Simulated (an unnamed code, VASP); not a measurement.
## Cross-check of Zn between VASP and the unnamed code

One calculation is typed for both programs; each brings its own data sets. How far apart do they land? Of the first pair: The structure shown is the start of the unnamed-code relaxation below; VASP solves that cell, so the two are compared at the walk's first step.

Program: the unnamed code. Level of theory: plane waves, with VASP 6.6.1 beside it; LDA. Results are calculated unless marked as measured.

## 1. Set-up

The cell holds 4 atoms: 4 Zn. Cell: a = 2.660 Å, b = 2.660 Å, c = 38.650 Å, α = 90.0°, β = 90.0°, γ = 120.0°. It derives from Zn. Vacuum lies along c. The height across the vacuum is the one that the program set for its solve, not the one typed.

Structure file:

```cif
data_structure
_symmetry_space_group_name_H-M 'P 1'
_symmetry_Int_Tables_number 1
_cell_length_a 2.6600
_cell_length_b 2.6600
_cell_length_c 38.6500
_cell_angle_alpha 90.000
_cell_angle_beta 90.000
_cell_angle_gamma 120.000
_cell_volume 236.83
loop_
_atom_site_label
_atom_site_type_symbol
_atom_site_fract_x
_atom_site_fract_y
_atom_site_fract_z
_atom_site_occupancy
Zn1 Zn 0.33333 0.66667 0.16818 1
Zn2 Zn 0.66667 0.33333 0.23221 1
Zn3 Zn 0.33333 0.66667 0.29625 1
Zn4 Zn 0.66667 0.33333 0.36028 1
```

## 2. The unnamed code: relaxation, LDA

The unnamed code runs on its PAW soft_1 files.

The two programs are compared at the cell with which this relaxation starts, whose forces are those of its first step.

File input.yaml:

```yaml
crystal:
  lattice:
    - [2.66, 0.0, 0.0]
    - [-1.33, 2.30363, 0.0]
    - [0.0, 0.0, 20.425]
  atoms:
    - { symbol: Zn, position: [0.333333, 0.666667, 0.318237] }
    - { symbol: Zn, position: [0.666667, 0.333333, 0.439412] }
    - { symbol: Zn, position: [0.333333, 0.666667, 0.560588] }
    - { symbol: Zn, position: [0.666667, 0.333333, 0.681763] }
  periodic: [true, true, false]
kpoints:
  mp_grid: { grid: [18, 18, 1] }
hamiltonian:
  xc: lda
  pseudopotentials: { kind: paw, paw: { folder: soft_1 }, xc_functional: pbe }
scf:
  occupations: { method: gaussian, width: 0.1 }
output:
  forces: true
  stress: true
  eigenvalues: true
  write_density: true
  write_potential: true
  elf: true
  volumetric_format: npy
relax:
  adjacent_minimum: "off"
  f_tol: 0.005
  max_steps: 80
  cell: { stress_2d_tol: 0.02 }
```

Started as:

```
$ dft run input.yaml --threads 8 --pin off --max-ram 16384MiB --backend cpu --events-out ev --progress --plain --runs-dir out
```

Numbers of over 12 decimals in the logs are rounded to 6 here.

The log of the run:

```text
Warning: crystal.periodic: the lattice vector that does not repeat stood 0.000° off the slab's normal, 20.425 Å along it as the deck builds it. The run solves the slab on a vector along the normal, 38.650 Å long, with every atom where it was (on the deck's vector they left 13.00 Å outside them, and the widest stretch free of ions among them is 2.48 Å). A fractional position that the run reports is one of the run's ce [...]
[...]
preconditioner: auto → LDOS  [insulator: Δε(μ)=0.166 eV  Ē_g=10.948 eV  σ=0.100 eV  W_gap=0.69  n_scr=26 (ndim 8)  ℏωp=17.5 eV  f_vac=0.715  D(μ)=0.69/eV (n_scr^D=8)  ε∞_Penn≈3.6  β→1.0]
SCF iter   2: F=—  HF=-12984.715170 eV  |F-HF|=—  |Δ(HF+E_count)|=   5.06e-4  Δρ=1.23e-3  dr2=3.28e-3  ethr=2.87e-6  ⟨swp⟩=2.6  Hψ=2329  notcnv=0  recentre
SCF iter   3: F=—  HF=-12984.714448 eV  |F-HF|=—  |Δ(HF+E_count)|=   7.22e-4  Δρ=4.22e-4  dr2=2.21e-4  ethr=2.87e-6  ⟨swp⟩=2.8  Hψ=2723  notcnv=0
SCF iter   4: F=—  HF=-12984.714413 eV  |F-HF|=—  |Δ(HF+E_count)|=   3.54e-5  Δρ=1.06e-4  dr2=1.78e-5  ethr=4.61e-7  ⟨swp⟩=2.3  Hψ=2151  notcnv=0
iter 5 did not close the SCF: its close was put off until two iterations running show no level that it waits for move by more than its bar (scf_convergence_deferred on its scf_iter line)
SCF iter   5: F=-12984.714411 eV  HF=-12984.714409 eV  |F-HF|=1.70e-6  |Δ(HF+E_count)|=   3.62e-6  Δρ=1.56e-5  dr2=3.56e-7  ethr=8.33e-10  ⟨swp⟩=19.8  Hψ=17796  notcnv=0
SCF iter   6: F=-12984.714411 eV  HF=-12984.714411 eV  |F-HF|=9.48e-8  |Δ(HF+E_count)|=   1.71e-6  Δρ=4.34e-6  dr2=3.39e-8  ethr=7.42e-10  ⟨swp⟩=14.5  Hψ=12690  notcnv=0
SCF 4 converged in 6 iterations: F = -12984.714411 eV  dr2 = 3.39e-8
relax step   4: F+E_penalty+E_count = -12984.71441082 eV  Δ(F+E_penalty+E_count) = -3.420e-3 eV  max|allowed force component| = 7.232e-3 eV/Å  Δτ_max = 0.0407 Å  P = -0.007 N/m  Ω = 215.560 Å³  energy of the carried Pulay correction = +1.962e-3 eV  fix = [c, alpha, beta]  reactions: c -0.000 N/m  (6 SCF iters, dr2 threshold 4.00e-7 eV, accepted)
[...]
relax step   5: F+E_penalty+E_count = -12984.71442155 eV  Δ(F+E_penalty+E_count) = -1.074e-5 eV  max|allowed force component| = 3.599e-4 eV/Å  Δτ_max = 0.0017 Å  P = -0.007 N/m  Ω = 215.577 Å³  energy of the carried Pulay correction = +1.960e-3 eV  fix = [c, alpha, beta]  reactions: c -0.000 N/m  (5 SCF iters, dr2 threshold 3.27e-9 eV, accepted)
[...]
relax step   6: F+E_penalty+E_count = -12984.71215467 eV  Δ(F+E_penalty+E_count) = +2.267e-3 eV  max|allowed force component| = 4.483e-4 eV/Å  Δτ_max = 0.0000 Å  P = +0.005 N/m  Ω = 215.577 Å³  fix = [c, alpha, beta]  reactions: c +0.000 N/m  stress off target by 5.36e-3 N/m on what of the cell is left free  SCF on the basis re-selected at this cell (its energy is not comparable with the rows above)  (10 SCF iters)
basis re-selected at this cell: Δ(F+E_penalty+E_count) = +2.267e-3 eV, ΔP = +0.013 N/m vs the last step (what re-selecting the basis moved, of the pressure what is left beyond the Pulay correction that the steps carried, after the strain that the cell walked since its last selection, with what the two solves' SCF thresholds leave and, on support functions, any second-order correction that the steps lacked; it is no m [...]
SCF converged after 10 iterations
Free energy (F): -12984.712155 eV
Harris-Foulkes:  -12984.712155 eV  (|F-HF|=1.60e-10)
Internal energy: -12984.708681 eV  (E = F + TS)
E sigma→0 (E₀):  -12984.710418 eV
Entropy (-TS):   -0.003474 eV (-0.869 meV/atom)
Fermi energy:    -4.484143 eV
--- Per-component energies (eV) ---
  E_band       = -555.981838
  E_kinetic    = 598.277743
  E_local      = -253058.189641  (includes V_loc(G=0)·N_el)
  E_nonlocal   = 3273.328048
  E_hartree    = 125258.664297
  E_xc         = -315.236794
  E_vxc        = -211.889104  (∫ρ·V_xc dr)
  E_paw        = -7291.527979  (= ΣΔE_a)
  E_vpaw       = -1674.836563  (= ΣTr[D̂ρ^β])
  E_aug_tail   = -0.000961  (compensation charges beyond the density's cutoff)
  E_ewald      = 118543.748032
  E_core_change = 6.228574  (= ΣΔE_core)
  E_smearing   = -0.003474  (= −TS)
  E_closure    = -0.000000  (closes the sum)
  Σ components = -12984.712155   (vs F -12984.712155, Δ=0.00e0)
--- Forces (eV/Å), atoms counted from 1 ---
  atom   1  Zn     0.00000000     0.00000000    -0.00006702
  atom   2  Zn    -0.00000000    -0.00000000    -0.00044825
  atom   3  Zn     0.00000000     0.00000000     0.00044825
  atom   4  Zn    -0.00000000    -0.00000000     0.00006702
  max |Σ_I F_I| component: 3.70e-17 eV/Å
--- 2D stress c σ (N/m, compression-positive) ---
        0.005364      -0.000000       0.000000
       -0.000000       0.005364      -0.000000
        0.000000      -0.000000       0.000000
  P = ½ c Tr σ = 0.0054 N/m
--- Band table (eV; the first three rows and the last of 37) ---
  k-point 0: bands = ["-15.6164", "-14.5526", "-13.6926", "-13.6121", "-12.7006", "-12.4792", "-12.4792", "-12.4444", "-12.4444", "-12.4061", "-12.1003", "-12.1003", "-12.0957", "-12.0957", "-11.9011", "-11.9011", "-11.7588", "-11.7588", "-11.5344", "-11.4664", "-11.4664", "-11.4647", "-11.4647", "-9.2257", "-7.2603", "-3.7535", "-1.2114 (-1.2115°)", "-0.2043", "0.2974"]
  k-point 1: bands = ["-15.5153", "-14.4579", "-13.6183", "-13.5568", "-12.6898", "-12.4954", "-12.4624", "-12.4520", "-12.4181", "-12.4126", "-12.1166", "-12.1139", "-12.0768", "-12.0695", "-11.9213", "-11.9068", "-11.8845", "-11.7607", "-11.5175", "-11.4951", "-11.4703", "-11.4681", "-11.3488", "-9.1489", "-7.1175", "-3.6589", "-1.1201 (-1.1202°)", "-0.1079", "0.3930"]
  k-point 2: bands = ["-15.2172", "-14.1839", "-13.4124", "-13.4047", "-12.6647", "-12.5384", "-12.5026", "-12.4353", "-12.3730", "-12.3419", "-12.1890", "-12.1525", "-12.0896", "-12.0202", "-11.9946", "-11.9099", "-11.8901", "-11.7655", "-11.6032", "-11.5588", "-11.4818", "-11.4778", "-11.0751", "-8.9239", "-6.7065", "-3.3749", "-0.8463 (-0.8464°)", "0.1812", "0.6798"]
  k-point 36: bands = ["-12.8614", "-12.7536", "-12.7536", "-12.5926", "-12.5891", "-12.5891", "-12.5880", "-12.2871", "-12.2871", "-12.2031", "-12.0460", "-12.0451", "-12.0386", "-12.0386", "-11.9516", "-11.8545", "-11.7062", "-11.7062", "-11.5623", "-11.5623", "-3.9366", "-3.9366", "-3.8630", "-2.9000", "-2.9000", "-2.6861", "-1.2529", "-0.8369", "-0.8369"]
  ° read free of the cell's end (the report's vacuum.weakly_bound_levels)
--- Relaxed structure (5 steps of the walk, 5 accepted, 1 SCFs on fresh bases) ---
  F+E_penalty+E_count = -12984.71215467 eV   max|allowed force component| = 4.483e-4 eV/Å   (the final SCF, on the basis selected at the relaxed cell)
  cell:  # Å, volume = 215.5773 Å³
    - [2.537822, 0.0, 0]
    - [-1.268911, 2.197819, 0]
    - [0, 0, 38.650037]
  atoms:
    - { symbol: Zn, position: [0.333333, 0.666667, 0.172492] }
    - { symbol: Zn, position: [0.666667, 0.333333, 0.234158] }
    - { symbol: Zn, position: [0.333333, 0.666667, 0.294302] }
    - { symbol: Zn, position: [0.666667, 0.333333, 0.355968] }
```

Run time: 19 s. Hardware: 8 threads of Arm Neoverse V2, shared host; peak memory 0.79 GiB.

## 3. VASP: single point, LDA, start cell, pair 1

The same cell, functional (in two slightly different forms), mesh and smearing now go to VASP, with its own data sets.

Lines of VASP's logs that name or quote its potential files are left out.

File INCAR:

```
SYSTEM = Zn
PREC = Accurate
ENCUT = 400
EDIFF = 1E-06
NELM = 120
ISMEAR = 0
SIGMA = 0.1
LREAL = .FALSE.
ALGO = Normal
GGA = CA
NBANDS = 30
LORBIT = 11
LWAVE = .FALSE.
LCHARG = .FALSE.
ISIF = 2
LDIPOL = .TRUE.
IDIPOL = 3
DIPOL = 0.5 0.5 0.264
LVHAR = .TRUE.
LASPH = .TRUE.
GGA_COMPAT = .FALSE.
NELMDL = -8
KPAR = 2
```

File POSCAR:

```
Zn
1.0
    2.6600010000      0.0000000000      0.0000000000
   -1.3300010000      2.3036290000      0.0000000000
    0.0000000000      0.0000000000     38.6500370000
Zn
4
Direct
    0.3333335310      0.6666668114      0.1681755440
    0.6666668449      0.3333331886      0.2322116794
    0.3333335310      0.6666668114      0.2962483581
    0.6666668449      0.3333331886      0.3602844934
```

File KPOINTS:

```
Automatic mesh
0
Gamma
18 18 1
0 0 0
```

Potentials, in the order of the species: Zn (LDA family, release 64).

Started as:

```
$ mpirun -np 2 vasp_std
```

The log of the run:

```text
[banner, memory and clock lines left out]
running    2 mpi-ranks, on    1 nodes
 distrk:  each k-point on    1 cores,    2 groups
 distr:  one band on    1 cores,    1 groups

 POSCAR found type information on POSCAR Zn
 POSCAR found :  1 types and       4 ions
 LDA part: xc-table for (Slater(with rela. corr.)+CA(PZ))
 , standard interpolation
 POSCAR, INCAR and KPOINTS ok, starting setup
 FFT: planning ... GRIDC
 FFT: planning ... GRID_SOFT
 FFT: planning ... GRID
 WAVECAR not read
 entering main loop
       N       E                     dE             d eps       ncg     rms          rms(c)
DAV:   1     0.244825711876E+03    0.24483E+03   -0.19825E+04  2308   0.133E+03
DAV:   2     0.911028177890E+01   -0.23572E+03   -0.23154E+03  2336   0.322E+02
DAV:   3    -0.717806535553E+01   -0.16288E+02   -0.16222E+02  2550   0.109E+02
DAV:   4    -0.737644555287E+01   -0.19838E+00   -0.19832E+00  2556   0.119E+01
DAV:   5    -0.737869006188E+01   -0.22445E-02   -0.22443E-02  2664   0.956E-01
DAV:   6    -0.737874370488E+01   -0.53643E-04   -0.53643E-04  2566   0.132E-01
DAV:   7    -0.737874600632E+01   -0.23014E-05   -0.23017E-05  2580   0.198E-02
DAV:   8    -0.737874611476E+01   -0.10844E-06   -0.10808E-06  1734   0.380E-03    0.524E+00
DAV:   9    -0.694028011028E+01    0.43847E+00   -0.21962E+00  2454   0.243E+01    0.392E+00
DAV:  10    -0.691144634188E+01    0.28834E-01   -0.10536E-01  2480   0.628E+00    0.223E+00
DAV:  11    -0.689485776649E+01    0.16589E-01   -0.40761E-02  2428   0.723E+00    0.394E-01
DAV:  12    -0.689329513187E+01    0.15626E-02   -0.10471E-02  2626   0.383E+00    0.113E-01
DAV:  13    -0.689341795111E+01   -0.12282E-03   -0.52929E-03  2394   0.143E+00    0.762E-02
DAV:  14    -0.689349052070E+01   -0.72570E-04   -0.21205E-03  2430   0.977E-01    0.342E-02
DAV:  15    -0.689350621911E+01   -0.15698E-04   -0.23334E-04  2420   0.244E-01    0.195E-02
DAV:  16    -0.689352603729E+01   -0.19818E-04   -0.72392E-05  2408   0.199E-01    0.665E-03
DAV:  17    -0.689354765394E+01   -0.21617E-04   -0.10786E-05  2336   0.113E-01    0.412E-03
DAV:  18    -0.689357963455E+01   -0.31981E-04   -0.80839E-06  2080   0.336E-02    0.297E-03
DAV:  19    -0.689359309927E+01   -0.13465E-04   -0.31583E-06  1938   0.322E-02    0.410E-03
DAV:  20    -0.689360043061E+01   -0.73313E-05   -0.12365E-06  1410   0.298E-02    0.631E-04
DAV:  21    -0.689360752461E+01   -0.70940E-05   -0.60577E-07  1380   0.102E-02    0.122E-03
DAV:  22    -0.689360938632E+01   -0.18617E-05   -0.22507E-07  1422   0.103E-02    0.328E-04
DAV:  23    -0.689361098164E+01   -0.15953E-05   -0.57481E-08  1344   0.475E-03    0.580E-04
DAV:  24    -0.689361165582E+01   -0.67418E-06   -0.47489E-08  1350   0.752E-03
   1 F= -.68936117E+01 E0= -.68911823E+01  d E =-.485872E-02
```

OUTCAR, selected parts (step 3):

```text
ion  position               nearest neighbor table
   1  0.333  0.667  0.168-   2 2.91   2 2.91   2 2.91
   2  0.667  0.333  0.232-   1 2.91   1 2.91   1 2.91   3 2.91   3 2.91   3 2.91
   3  0.333  0.667  0.296-   4 2.91   4 2.91   4 2.91   2 2.91   2 2.91   2 2.91
   4  0.667  0.333  0.360-   3 2.91   3 2.91   3 2.91

  LATTYP: Found a hexagonal cell.
 ALAT       =     2.6600010000
 C/A-ratio  =    14.5300836353

 Subroutine GETGRP returns: Found 12 space group operations
 (whereof  6 operations were pure point group operations)

The static configuration has the point symmetry C_3v.
 The point group associated with its full space group is D_3d.

 Found     37 irreducible k-points:

   k-points           NKPTS =     37   k-points in BZ     NKDIM =     37   number of bands    NBANDS=     30

   dimension x,y,z NGX =    18 NGY =   18 NGZ =  252
   dimension x,y,z NGXF=    36 NGYF=   36 NGZF=  504

   ENCUT  =  400.0 eV  29.40 Ry    5.42 a.u.   4.34  4.34 63.03*2*pi/ulx,y,z

   NELECT =      48.0000    total number of electrons

 k-points in reciprocal lattice and weights: Automatic mesh
   0.00000000  0.00000000  0.00000000       0.003
   0.05555556  0.00000000  0.00000000       0.019
   0.11111111  0.00000000  0.00000000       0.019
   0.16666667  0.00000000  0.00000000       0.019
   0.22222222  0.00000000  0.00000000       0.019
   0.27777778  0.00000000  0.00000000       0.019
   0.33333333  0.00000000  0.00000000       0.019
   0.38888889  0.00000000  0.00000000       0.019
   0.44444444  0.00000000  0.00000000       0.019
[...]
0.33333333  0.27777778  0.00000000       0.037
   0.33333333  0.33333333  0.00000000       0.006

 dipolmoment           0.000000      0.000000     -0.000011 electrons x Angstroem

 average (electrostatic) potential at core
       1 -43.2333       2 -43.4311       3 -43.4313       4 -43.2336

 E-fermi :  -2.6155

 k-point     1 :       0.0000    0.0000    0.0000
  band No.  band energies     occupation
    ...
     21      -9.5230      2.00000
     22      -9.5230      2.00000
     23      -9.2050      2.00000
     24      -7.1546      2.00000
     25      -4.9096      2.00000
     26      -1.9229      0.00000
     27       0.5975      0.00000
     28       1.6098      0.00000
     29       1.8280      0.00000
     30       2.1778      0.00000

 k-point     2 :       0.0556    0.0000    0.0000
  band No.  band energies     occupation
    ...
     21      -9.5289      2.00000
     22      -9.5251      2.00000
     23      -9.0991      2.00000
     24      -7.0874      2.00000
     25      -4.7888      2.00000
     26      -1.8334      0.00000
     27       0.6815      0.00000
     28       1.6975      0.00000
     29       1.9154      0.00000
     30       2.2651      0.00000

 k-point     3 :       0.1111    0.0000    0.0000
  band No.  band energies     occupation
    ...
     21      -9.5370      2.00000
     22      -9.5312      2.00000
     23      -8.8580      2.00000
     24      -6.8855      2.00000
     25      -4.4366      2.00000
     26      -1.5654      0.00000
     27       0.9333      0.00000
     28       1.9605      0.00000
     29       2.1777      0.00000
     30       2.5271      0.00000

  Total       -4.6880289     -4.6880311     -2.5069093      0.0000010      0.0000000      0.0000000
  in kB      -31.7144080    -31.7144234    -16.9591842      0.0000069      0.0000000      0.0000000
  external PRESSURE =     -26.7960052 kB  Pullay stress =       0.0000000 kB

  energy-cutoff  :      400.00
  volume of cell :      236.83
      direct lattice vectors                 reciprocal lattice vectors
     2.660001000  0.000000000  0.000000000     0.375939708  0.217048921  0.000000000
    -1.330001000  2.303629000  0.000000000     0.000000000  0.434097678  0.000000000
     0.000000000  0.000000000 38.650037000     0.000000000  0.000000000  0.025873196

 POSITION                                       TOTAL-FORCE (eV/Angst)
 -----------------------------------------------------------------------------------
     -0.00000      1.53575      6.49999         0.000000     -0.000000      0.277934
      1.33000      0.76788      8.97499        -0.000000      0.000000      0.088807
     -0.00000      1.53575     11.45001         0.000000      0.000000     -0.088807
      1.33000      0.76788     13.92501        -0.000000      0.000000     -0.277934
 -----------------------------------------------------------------------------------
    total drift:                               -0.000221      0.000006     -0.001395

  FREE ENERGIE OF THE ION-ELECTRON SYSTEM (eV)
  ---------------------------------------------------
  free  energy   TOTEN  =        -6.8936116558 eV

  energy  without entropy=       -6.8887529330  energy(sigma->0) =       -6.89118229

 vacuum level on the upper side and lower side of the slab         1.846         1.847

 total charge
# of ion       s       p       d       tot
------------------------------------------
    1        0.615   0.407   9.717  10.739
    2        0.606   0.451   9.720  10.777
    3        0.606   0.451   9.720  10.777
    4        0.615   0.407   9.717  10.739
--------------------------------------------------
tot          2.442   1.717  38.873  43.032

[... 3 further parts left out ...]
```

The run ends at a pressure of -2.68 GPa, with forces up to 0.28 eV/Å.

## 4. Differences

Known differences besides the potentials themselves: the two LDA forms differ slightly; the unnamed code cuts the interaction across the vacuum, VASP repeats the sheet with a dipole correction (LDIPOL); VASP's log shows a relativistic correction to its local exchange, the unnamed code's none; the unnamed code takes its cutoff from its data sets, VASP runs at 400 eV. Total energies have different zeros and are not compared.

Forces (eV/Å; atoms numbered as in POSCAR):

```tsv
atom	unnamed code x, y, z	VASP x, y, z
Zn1	0.000, 0.000, 0.290	0.000, 0.000, 0.278
Zn2	0.000, 0.000, 0.087	0.000, 0.000, 0.089
Zn3	0.000, 0.000, -0.087	0.000, 0.000, -0.089
Zn4	0.000, 0.000, -0.290	0.000, 0.000, -0.278
```

The forces differ by 5.2 meV/Å r.m.s., which is 4.3 % of the r.m.s. force of 0.119 eV/Å (both taken over all components). Where the cell holds vacuum, a pressure given here is an average over it and none of the material.

## 5. The unnamed code: relaxation, LDA

This run makes the geometry at which the two programs are then compared.

The structure compared here is the end of the unnamed-code relaxation.

This is the run of step 2 again, met here at its other cell.

(Part 1 of 2 ends here.)

[Lines on the potential files, build, host, timing and source positions are cut from VASP's logs without a mark.]

[Logs are printed without paths, hosts, clocks, repeated set-up lines and the standing remarks that a program may print on its own settings, such as how far it seeks lower states.]

[Hosts, paths, dates, database ids (printed as entryN), source tags and the programs' standing remarks are cut or masked in the printed files.]

[VASP runs that did not converge can be left out without a line of their own.]
